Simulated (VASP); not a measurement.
# AlFe (AlFe in the B2 ordering) (Pm-3m) in VASP: a series of runs, part 2 of 2

VASP 6.6.1.

**3. Relaxation of cell and atoms, PBE+D3(BJ), collinear spin, ferromagnetic start**

This run uses another cell than the first one, of 11.89 Å³/atom, 1.032 times its volume.

The input, INCAR:

```
SYSTEM = AlFe
ALGO     = Fast           ! electronic algorithm
EDIFF    = 1E-6           ! SCF threshold, eV
EDIFFG   = -0.001         ! ionic threshold
ENCUT    = 600            ! plane-wave cutoff, eV
GGA      = PE             ! functional
IBRION   = 2              ! ionic algorithm
ISIF     = 3              ! what is computed and relaxed
ISMEAR   = 0              ! smearing method
ISPIN    = 2              ! spin polarisation
IVDW     = 12             ! dispersion correction
LASPH    = .True.         ! aspherical terms in the spheres
LCHARG   = .False.        ! write CHGCAR
LMAXMIX  = 4              ! l up to which the mixer works
LORBIT   = 11             ! projections on sites
LREAL    = .False.        ! projectors in reciprocal space
LWAVE    = .False.        ! write WAVECAR
MAGMOM   = 0 0.86         ! initial moments
NELM     = 150            ! most SCF steps
NSW      = 80             ! ionic steps
PREC     = Accurate       ! precision mode
SIGMA    = 0.15           ! smearing width, eV
```

The input, KPOINTS:

```
k-points
0
Gamma
  10 10 10
  0 0 0
```

The input, POSCAR:

```
AlFe
1.0
    2.8752655052      0.0000000000      0.0000000000
    0.0000000000      2.8752655052      0.0000000000
    0.0000000000      0.0000000000      2.8752655052
Al Fe
1 1
Direct
    0.0000000000      0.0000000000      0.0000000000
    0.5000000000      0.5000000000      0.5000000000
```

Potentials or basis: VASP PAW PBE potentials, release 64 (Al, Fe).

Started as:

```
$ cat potpaw_PBE.64/Al/POTCAR potpaw_PBE.64/Fe/POTCAR > POTCAR
$ mpirun -np 1 vasp_std > vasp.out
```

OUTCAR:

```text
SYSTEM = AlFe
   EDIFF = 1E-6
   EDIFFG = -0.001
   ENCUT = 600
   GGA = PE
   IBRION = 2
   ISIF = 3
   ISMEAR = 0
   ISPIN = 2
   IVDW = 12
   LASPH = .True.
   LORBIT = 11
   LREAL = .False.
   NELM = 150
   NSW = 80
   PREC = Accurate
 IVDW          = 12

 ion  position               nearest neighbor table
   1  0.000  0.000  0.000-   2 2.49   2 2.49   2 2.49   2 2.49   2 2.49   2 2.49   2 2.49   2 2.49

   2  0.500  0.500  0.500-   1 2.49   1 2.49   1 2.49   1 2.49   1 2.49   1 2.49   1 2.49   1 2.49

  LATTYP: Found a simple cubic cell.
 ALAT       =     2.8752655052

  Lattice vectors:

 A1 = (   2.8752655052,   0.0000000000,   0.0000000000)
 A2 = (   0.0000000000,   2.8752655052,   0.0000000000)
 A3 = (   0.0000000000,   0.0000000000,   2.8752655052)

Analysis of symmetry for initial positions (statically):
=====================================================================
 Subroutine PRICEL returns:
 Original cell was already a primitive cell.

 Routine SETGRP: Setting up the symmetry group for a
 simple cubic supercell.

 Subroutine GETGRP returns: Found 48 space group operations
 (whereof 48 operations were pure point group operations)
 out of a pool of 48 trial point group operations.

The static configuration has the point symmetry O_h .

Analysis of symmetry for dynamics (positions and initial velocities):
=====================================================================
 Subroutine PRICEL returns:
 Original cell was already a primitive cell.

 Routine SETGRP: Setting up the symmetry group for a
[... 256 lines left out ...]
  ---------------------------------------------------
  free energy    TOTEN  =       -12.64801585 eV

  energy without entropy =      -12.62433771  energy(sigma->0) =      -12.63617678

 E-fermi :   8.3613     XC(G=0): -12.2944

 val. band max:        8.3609586030   @ k =   0.2000   0.2000   0.0000
 cond. band min:       8.3616467946   @ k =   0.5000   0.2000   0.2000
 fundamental gap:      0.0006881916
 Fermi energy:         8.3612814356

 spin component 1

 k-point     1 :       0.0000    0.0000    0.0000
  band No.  band energies     occupation
      1      -2.2433      1.00000
      2       5.7200      1.00000
      3       5.7200      1.00000
      4       7.9822      0.99982
      5       7.9822      0.99982
      6       7.9822      0.99982
      7      14.8934      0.00000
      8      14.8934      0.00000
      9      14.8934      0.00000
[... 265 lines left out ...]
 k-point    24 :       0.3000    0.1000    0.1000
  band No.  band energies     occupation
      1      -0.2124      1.00000
      2       5.0841      1.00000
      3       6.1528      1.00000
      4       7.1519      1.00000
      5       7.2683      1.00000
      6       7.8575      1.00000
      7      10.2454      0.00000
      8      15.0253      0.00000
      9      15.9955      0.00000

 [... further k-points ...]

 spin component 2

 k-point     1 :       0.0000    0.0000    0.0000
  band No.  band energies     occupation
      1      -2.2325      1.00000
      2       6.1150      1.00000
      3       6.1150      1.00000
      4       8.8023      0.00002
      5       8.8023      0.00002
      6       8.8023      0.00002
      7      14.9276      0.00000
      8      14.9276      0.00000
      9      14.9276      0.00000
[... 309 lines left out ...]
  FREE ENERGIE OF THE ION-ELECTRON SYSTEM (eV)
  ---------------------------------------------------
  free  energy   TOTEN  =       -13.4777021233 eV

  energy  without entropy=      -13.4540239813  energy(sigma->0) =      -13.46586305

 reached required accuracy - stopping structural energy minimisation

 total charge

# of ion       s       p       d       tot
------------------------------------------
    1        0.404   0.451   0.000   0.855
    2        0.443   0.527   6.514   7.484
--------------------------------------------------
tot          0.847   0.978   6.514   8.339

 magnetization (x)

# of ion       s       p       d       tot
------------------------------------------
    1       -0.008  -0.016   0.000  -0.024
    2        0.000   0.009   0.736   0.746
--------------------------------------------------
tot         -0.007  -0.008   0.736   0.721
```

OSZICAR:

```text
N       E                     dE             d eps       ncg     rms          rms(c)
DAV:   1     0.325405668260E+02    0.32541E+02   -0.50470E+03  2016   0.131E+03
DAV:   2    -0.132719604357E+02   -0.45813E+02   -0.44087E+02  2032   0.184E+02
[... 30 lines left out ...]
RMM:   4    -0.126483879743E+02    0.77645E-03   -0.61064E-03  2017   0.709E-01    0.214E-01
RMM:   5    -0.126480014009E+02    0.38657E-03   -0.15766E-03  2029   0.461E-01    0.967E-02
RMM:   6    -0.126480016163E+02   -0.21542E-06   -0.30146E-04  2132   0.237E-01    0.156E-02
RMM:   7    -0.126480142564E+02   -0.12640E-04   -0.91746E-05  2055   0.879E-02    0.128E-02
RMM:   8    -0.126480155008E+02   -0.12444E-05   -0.13710E-05  1981   0.677E-02    0.474E-03
RMM:   9    -0.126480158532E+02   -0.35242E-06   -0.39111E-06  1577   0.225E-02
   3 F= -.13477702E+02 E0= -.13465863E+02  d E =-.136228E-01  mag=     0.7079
```

CONTCAR:

```text
AlFe
   1.00000000000000
     2.8446429812380760    0.0000000000000000   -0.0000000000000000
     0.0000000000000000    2.8446429812380760    0.0000000000000000
     0.0000000000000000    0.0000000000000000    2.8446429812380760
  Al              Fe
     1     1
Direct
     0.0000000000000000    0.0000000000000000    0.0000000000000000
     0.5000000000000000    0.5000000000000000    0.5000000000000000

  0.00000000E+00  0.00000000E+00  0.00000000E+00
  0.00000000E+00  0.00000000E+00  0.00000000E+00
```

Run time: 44 s. Hardware: 1 thread of Intel Xeon Platinum 8488C (Sapphire Rapids), shared host; peak memory 0.18 GiB.

What came out:

| Quantity | Value |
| --- | --- |
| Free energy | -13.4777 eV |
| Relaxed volume | 11.51 Å³/atom |
| Relaxed cell | a = 2.845 Å, b = 2.845 Å, c = 2.845 Å, α = 90.00°, β = 90.00°, γ = 90.00° |
| Space group after relaxing (to 0.05 Å) | Pm-3m (No. 221) |
| Energy gained by relaxing | 6.8 meV/atom |
| Ionic steps | 3 |
| Pressure after relaxing | 0.0 GPa |
| Net moment | 0.71 μB per cell |
| Site moments | Al -0.02; Fe +0.75 μB |
| Valence electrons inside the program's atomic spheres | Al 0.85; Fe 7.48 |
| Dispersion energy per atom | -0.415 eV |

The path:
| step | energy change (eV) | largest force (eV/Å) | pressure (GPa) | volume (Å³) |
| --- | --- | --- | --- | --- |
| 1 | 0.0000 | 0.0000 | -5.61 | 23.77 |
| 2 | -0.0022 | 0.0000 | 5.81 | 22.37 |
| 3 | -0.0136 | 0.0000 | 0.01 | 23.02 |

Final structure:
```xyz
2
Lattice="2.8446 0.0000 0.0000 0.0000 2.8446 0.0000 0.0000 0.0000 2.8446" Properties=species:S:1:pos:R:3 pbc="T T T"
Al    0.0000    0.0000    0.0000
Fe    1.4223    1.4223    1.4223
```

Caveat: pairwise dispersion overbinds metals, which lowers pressure and volume.
